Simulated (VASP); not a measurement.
Output of a VASP run:

### OUTCAR
```
 ion  position               nearest neighbor table
   1  0.000  0.000  0.000-   2 2.46   2 2.46   2 2.46   2 2.46   2 2.46   2 2.46
   2  0.500  0.500  0.500-   1 2.46   1 2.46   1 2.46   1 2.46   1 2.46   1 2.46
  LATTYP: Found a face centered cubic cell.
 ALAT       =     4.9126806626
 Subroutine PRICEL returns:
 Original cell was already a primitive cell.
 Subroutine GETGRP returns: Found 48 space group operations
The static configuration has the point symmetry O_h .
The dynamic configuration has the point symmetry O_h .
 Subroutine INISYM returns: Found 48 space group operations
 Subroutine IBZKPT returns following result:
 Found     35 irreducible k-points:

 Following reciprocal coordinates:
            Coordinates               Weight
  0.000000  0.000000  0.000000      1.000000
  0.111111  0.000000  0.000000      8.000000
  0.222222  0.000000  0.000000      8.000000
  0.333333  0.000000  0.000000      8.000000
  0.444444  0.000000  0.000000      8.000000
  0.111111  0.111111  0.000000      6.000000
  0.222222  0.111111  0.000000     24.000000
  0.333333  0.111111  0.000000     24.000000
  0.444444  0.111111  0.000000     24.000000
 -0.444444  0.111111  0.000000     24.000000
 -0.333333  0.111111  0.000000     24.000000
 -0.222222  0.111111  0.000000     24.000000
 -0.111111  0.111111  0.000000     12.000000
  0.222222  0.222222  0.000000      6.000000
  0.333333  0.222222  0.000000     24.000000
  0.444444  0.222222  0.000000     24.000000
 -0.444444  0.222222  0.000000     24.000000
 -0.333333  0.222222  0.000000     24.000000
 -0.222222  0.222222  0.000000     12.000000
  0.333333  0.333333  0.000000      6.000000
  0.444444  0.333333  0.000000     24.000000
 -0.444444  0.333333  0.000000     24.000000
 -0.333333  0.333333  0.000000     12.000000
  0.444444  0.444444  0.000000      6.000000
 -0.444444  0.444444  0.000000     12.000000
  0.333333  0.222222  0.111111     24.000000
  0.444444  0.222222  0.111111     48.000000
 -0.444444  0.222222  0.111111     48.000000
  0.444444  0.333333  0.111111     24.000000
 -0.444444  0.333333  0.111111     48.000000
 -0.333333  0.333333  0.111111     48.000000
 -0.222222  0.333333  0.111111     24.000000
 -0.444444  0.444444  0.111111     24.000000
 -0.333333  0.444444  0.111111     24.000000
 -0.333333  0.444444  0.222222     24.000000
   k-points           NKPTS =     35   k-points in BZ     NKDIM =     35   number of bands    NBANDS=     11
   number of dos      NEDOS =    301   number of ions     NIONS =      2
   total plane-waves  NPLWV =  21952
   dimension x,y,z NGX =    28 NGY =   28 NGZ =   28
   dimension x,y,z NGXF=    56 NGYF=   56 NGZF=   56
   ions per type =               1   1
   PREC   = accura    normal or accurate (medium, high low for compatibility)
   ISTART =      0    job   : 0-new  1-cont  2-samecut
   ICHARG =      2    charge: 1-file 2-atom 10-const
   ISPIN  =      1    spin polarized calculation?
   LNONCOLLINEAR =      F non collinear calculations
   LSORBIT =      F    spin-orbit coupling
   INIWAV =      1    electr: 0-lowe 1-rand  2-diag
   ENCUT  =  520.0 eV  38.22 Ry    6.18 a.u.   6.46  6.46  6.46*2*pi/ulx,y,z
   NELM   =    100;   NELMIN=  2; NELMDL= -5     # of ELM steps
   EDIFF  = 0.1E-06   stopping-criterion for ELM
   LREAL  =      F    real-space projection
   NLSPLINE    = F    spline interpolate recip. space projectors
   LMAXMIX     =    6 max onsite mixed and CHGCAR
   VOSKOWN=      0    Vosko Wilk Nusair interpolation
   EDIFFG = 0.1E-05   stopping-criterion for IOM
   NSW    =      0    number of steps for IOM
   NBLOCK =      1;   KBLOCK =      1    inner block; outer block
   IBRION =     -1    ionic relax: 0-MD 1-quasi-New 2-CG
   NFREE  =      0    steps in history (QN), initial steepest desc. (CG)
   ISIF   =      2    stress and relaxation
   ISYM   =      2    0-nonsym 1-usesym 2-fastsym
   TEIN   =    0.0    initial temperature
   TEBEG  =    0.0;   TEEND  =   0.0 temperature during run
...
```

### OSZICAR
```
       N       E                     dE             d eps       ncg     rms          rms(c)
DAV:   1     0.951916823766E+02    0.95192E+02   -0.62586E+03   802   0.122E+03
DAV:   2    -0.301219056306E+01   -0.98204E+02   -0.92435E+02  1140   0.329E+02
DAV:   3    -0.113320799988E+02   -0.83199E+01   -0.81914E+01  1248   0.965E+01
DAV:   4    -0.114440331789E+02   -0.11195E+00   -0.11177E+00  1239   0.977E+00
DAV:   5    -0.114446517330E+02   -0.61855E-03   -0.61846E-03  1147   0.610E-01    0.180E+01
DAV:   6    -0.970497620530E+01    0.17397E+01   -0.12000E+01  1230   0.296E+01    0.179E+01
DAV:   7    -0.962237718363E+01    0.82599E-01   -0.47007E-01  1186   0.669E+00    0.107E+01
DAV:   8    -0.962828052088E+01   -0.59033E-02   -0.85577E-02  1188   0.382E+00    0.465E-01
DAV:   9    -0.962797777323E+01    0.30275E-03   -0.26027E-03   969   0.486E-01    0.154E-01
DAV:  10    -0.962825082678E+01   -0.27305E-03   -0.70046E-04  1154   0.299E-01    0.851E-02
DAV:  11    -0.962825203149E+01   -0.12047E-05   -0.30394E-05  1219   0.630E-02    0.181E-02
DAV:  12    -0.962825515422E+01   -0.31227E-05   -0.51769E-06   854   0.214E-02    0.118E-03
DAV:  13    -0.962825523215E+01   -0.77931E-07   -0.13303E-07  1008   0.440E-03
   1 F= -.96282552E+01 E0= -.96282552E+01  d E =-.569460E-12
```

File OUTCAR:
```
------------------------ aborting loop because EDIFF is reached ----------------------------------------
  FORCE on cell =-STRESS in cart. coord.  units (eV):
  Direction    XX          YY          ZZ          XY          YZ          ZX
  --------------------------------------------------------------------------------------
  Total       -0.0020949     -0.0020949     -0.0020949      0.0000000     -0.0000000     -0.0000000
  in kB       -0.1132345     -0.1132345     -0.1132345      0.0000000     -0.0000000     -0.0000000
  external PRESSURE =      -0.1132345 kB  Pullay stress =       0.0000000 kB
  volume of cell :       29.64
      direct lattice vectors                 reciprocal lattice vectors
     0.000000000  2.456340331  2.456340331    -0.203554855  0.203554855  0.203554855
     2.456340331  0.000000000  2.456340331     0.203554855 -0.203554855  0.203554855
     2.456340331  2.456340331  0.000000000     0.203554855  0.203554855 -0.203554855
  FREE ENERGIE OF THE ION-ELECTRON SYSTEM (eV)
  ---------------------------------------------------
  free  energy   TOTEN  =        -9.6282552321 eV

  energy  without entropy=       -9.6282552321  energy(sigma->0) =       -9.62825523
```
(Selected blocks of OUTCAR.)

### POSCAR
```
EuO
1
    0.0000000000     2.4563403313     2.4563403313
    2.4563403313     0.0000000000     2.4563403313
    2.4563403313     2.4563403313     0.0000000000
Eu O
1 1
Direct
  0.0000000000   0.0000000000   0.0000000000
  0.5000000000   0.5000000000   0.5000000000
```

Write an INCAR and KPOINTS that could have produced this output.

This is not unique; one that fits is the input of the run itself, vdW-DF-cx, plane waves, VASP's PBE PAW potentials (set 64).

INCAR:
```
! general
SYSTEM   = EuO
PREC     = Accurate
ENCUT    = 520
LREAL    = .FALSE.   ! projection in real space or not
LASPH    = .TRUE.   ! aspherical one-centre terms

! electronic loop
EDIFF    = 1E-7   ! SCF stop (eV)
NELM     = 100   ! most electronic steps
ALGO     = Normal   ! blocked Davidson
LMAXMIX  = 6

! smearing
ISMEAR   = 0   ! Gaussian
SIGMA    = 0.05   ! width (eV)

! functional
GGA      = CX
LUSE_VDW = .TRUE.
AGGAC    = 0.0

! ions
ISIF     = 2   ! forces and stress, cell fixed

! output
LWAVE    = .FALSE.
LCHARG   = .FALSE.
```

**KPOINTS**
```
Automatic mesh
0
Gamma
9 9 9
0 0 0
```

POTCAR, in this order: Eu_2 O (PBE.64 set). Program: vasp_std.

The 4f electrons are frozen in the core of the lanthanide potential, so 4f levels, which can set the real gap, and their magnetism are missing.

The compound is EuO in the rock salt structure. It was relaxed first, which changed the volume by -13 %.
